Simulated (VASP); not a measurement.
Calculation: vdW-DF2, VASP's PBE PAW potentials (set 64) (plane waves; VASP).

VASP ran on this input.

KPOINTS:
```
k-points along high-symmetry lines
10
Line-mode
Reciprocal
  0.000000   0.000000   0.000000 ! GAMMA
  0.000000   0.500000   0.000000 ! X

  0.000000   0.500000   0.000000 ! X
  0.500000   0.500000   0.000000 ! M

  0.500000   0.500000   0.000000 ! M
  0.000000   0.000000   0.000000 ! GAMMA

  0.000000   0.000000   0.000000 ! GAMMA
  0.000000   0.000000   0.500000 ! Z

  0.000000   0.000000   0.500000 ! Z
  0.000000   0.500000   0.500000 ! R

  0.000000   0.500000   0.500000 ! R
  0.500000   0.500000   0.500000 ! A

  0.500000   0.500000   0.500000 ! A
  0.000000   0.000000   0.500000 ! Z

  0.000000   0.500000   0.000000 ! X
  0.000000   0.500000   0.500000 ! R

  0.500000   0.500000   0.000000 ! M
  0.500000   0.500000   0.500000 ! A
```

File POSCAR:
```
FePt
1
    2.8096491560     0.0000000000     0.0000000000
    0.0000000000     2.8096491560     0.0000000000
    0.0000000000     0.0000000000     3.8572730261
Fe Pt
1 1
Direct
  0.0000000000   0.0000000000   0.0000000000
  0.5000000000   0.5000000000   0.5000000000
```

INCAR:
```
SYSTEM=FePt
PREC=Accurate; ENCUT=520; LREAL=.False.
LASPH=.True.; ICHARG=11
EDIFF=1E-7; NELM=100; ALGO=Normal
LMAXMIX=6
ISMEAR=0; SIGMA=0.05
GGA=ML; LUSE_VDW=.True.; AGGAC=0.0
ZAB_VDW=-1.8867
MAGMOM=2.9 0.3
ISPIN=2
LWAVE=.False.; LCHARG=.False.; LORBIT=11
```

POTCAR, in this order: Fe Pt (PBE.64 set). Program: vasp_std. Read from the step before: CHGCAR.

The resulting files:

File OSZICAR:
```
       N       E                     dE             d eps       ncg     rms          rms(c)
DAV:   1     0.996629690234E+02    0.99663E+02   -0.88012E+03  5536   0.131E+03
DAV:   2    -0.369485417090E+01   -0.10336E+03   -0.92485E+02  5526   0.252E+02
DAV:   3    -0.706899619383E+01   -0.33741E+01   -0.32880E+01  6814   0.549E+01
DAV:   4    -0.710501040051E+01   -0.36014E-01   -0.35976E-01  6573   0.490E+00
DAV:   5    -0.710600979417E+01   -0.99939E-03   -0.99934E-03  7105   0.889E-01
DAV:   6    -0.710605829110E+01   -0.48497E-04   -0.48496E-04  7276   0.157E-01
DAV:   7    -0.710605990261E+01   -0.16115E-05   -0.16118E-05  7309   0.274E-02
DAV:   8    -0.710605998071E+01   -0.78099E-07   -0.78218E-07  5858   0.460E-03
   1 F= -.71060600E+01 E0= -.71050014E+01  d E =-.211709E-02  mag=     3.2536
```

**OUTCAR**
```



 magnetization (x)

# of ion       s       p       d       tot
------------------------------------------
    1        0.021   0.002   2.974   2.996
    2       -0.014  -0.035   0.456   0.406
--------------------------------------------------
tot          0.007  -0.033   3.430   3.403
```
(Selected blocks of OUTCAR.)

**OUTCAR**
```
 val. band max:        7.8021083601   @ k =   0.0000   0.0556   0.5000

 cond. band min:       7.8121147031   @ k =   0.5000   0.5000   0.2778



 spin component 1

 k-point     1 :       0.0000    0.0000    0.0000
  band No.  band energies     occupation
      1      -1.0155      1.00000
      2       2.0671      1.00000
      3       2.2252      1.00000
      4       4.5018      1.00000
      5       4.5018      1.00000
      6       4.9552      1.00000
      7       5.6150      1.00000
      8       5.7324      1.00000
      9       6.9769      1.00000
     10       7.0884      1.00000
     11       7.0884      1.00000
     12      10.0148      0.00000
     13      16.2007      0.00000
     14      18.8591      0.00000
     15      18.8591      0.00000

 k-point     2 :       0.0000    0.0556    0.0000
  band No.  band energies     occupation
      1      -0.9413      1.00000
      2       2.1085      1.00000
      3       2.2700      1.00000
      4       4.4756      1.00000
      5       4.5215      1.00000
      6       4.9746      1.00000
      7       5.5993      1.00000
      8       5.7318      1.00000
      9       6.8843      1.00000
     10       6.9167      1.00000
     11       7.0710      1.00000
     12      10.2896      0.00000
     13      16.1482      0.00000
     14      18.4417      0.00000
     15      18.9910      0.00000

 k-point     3 :       0.0000    0.1111    0.0000
  band No.  band energies     occupation
      1      -0.7232      1.00000
      2       2.2125      1.00000
      3       2.4183      1.00000
      4       4.3987      1.00000
      5       4.5800      1.00000
      6       5.0243      1.00000
      7       5.5547      1.00000
      8       5.7382      1.00000
      9       6.4280      1.00000
     10       6.7483      1.00000
     11       7.0189      1.00000
     12      10.9597      0.00000
     13      15.9103      0.00000
     14      17.5653      0.00000
...
```

The density is held fixed in this step, so its total energy and stress have no physical meaning. The moments are summed over the k-points of the path only, so they aren't the crystal's moments. FePt is a metal: the "val. band max" and "cond. band min" are just the highest filled and lowest empty levels on the path, not the edges of a gap. Unless said otherwise, spin-orbit coupling is left out, though it shifts the bands of the heavy elements here.

The compound is FePt in the L1_0 structure. It was relaxed first, which changed the volume by +11 %.
